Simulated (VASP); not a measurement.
N on the C site in a 64-atom supercell of C (diamond). Computed with HSE06 screened hybrid, VASP's PBE PAW potentials (set 64) (plane waves; VASP). Settings: PREC = Normal, LREAL = Auto, EDIFF = 1E-5, 400 eV cut-off, 1×1×1 Γ-centred mesh, Gaussian smearing of 0.050 eV, potentials C N.

The supercell is sampled at Γ alone, which is coarse: total energies, pressure and levels can be off, energies of defects by several tenths of an eV.

The cell is small, and no image-charge or alignment corrections are applied, so charged states are rough. Cells without a magnetic element ran without spin where the electron count is even or the host is a metal, so triplet states are missed. The geometries are those relaxed with PBE.

| charge q | E(defect, q) − E(host) (eV) |
|---|---|
| +1 | -8.712 |
| 0 | 3.858 |
| -1 | 16.530 |

In the host supercell the valence-band maximum lies at 8.986 eV and the gap at Γ is 5.79 eV. This is wider than the full gap, as diamond's conduction-band minimum doesn't fold onto Γ in this cell.

Problem. Where do the levels between neighbouring charge states lie, counted from the valence-band maximum?

Solution. With ε(q/q−1) = E(q−1) − E(q) − E_VBM: ε(+1/0) = 3.58 eV, inside the gap; ε(0/-1) = 3.69 eV, inside the gap. Further states are not part of this set, so this doesn't settle which are stable.

The cell's shape comes from a PBE relaxation. The neutral cell ran with spin, its total moment held at one unpaired electron (NUPDOWN); the charged cells ran without spin.
